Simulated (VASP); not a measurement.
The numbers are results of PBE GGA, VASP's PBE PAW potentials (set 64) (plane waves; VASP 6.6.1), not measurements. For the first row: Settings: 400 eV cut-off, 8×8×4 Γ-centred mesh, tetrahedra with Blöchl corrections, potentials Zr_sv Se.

```
system              energy (eV/atom)
------------------  ----------------
ZrSe₂ (1T layered)           -6.5325
Zr (hcp)                     -8.5198
Se (trig)                    -3.5035
```

The references are the elements' solids at the same level; no temperature or zero-point terms are added.   Without a dispersion term in the relaxation, distances and binding between the weakly bound layers, chains or molecules are unreliable, and so is what depends on them.

### Question
What is the formation energy per atom of ZrSe2?

### Answer
The references average (1×(-8.5198) + 2×(-3.5035))/3 = -5.1756 eV, so the formation energy is -6.5325 − (-5.1756) = -1.357 eV/atom.
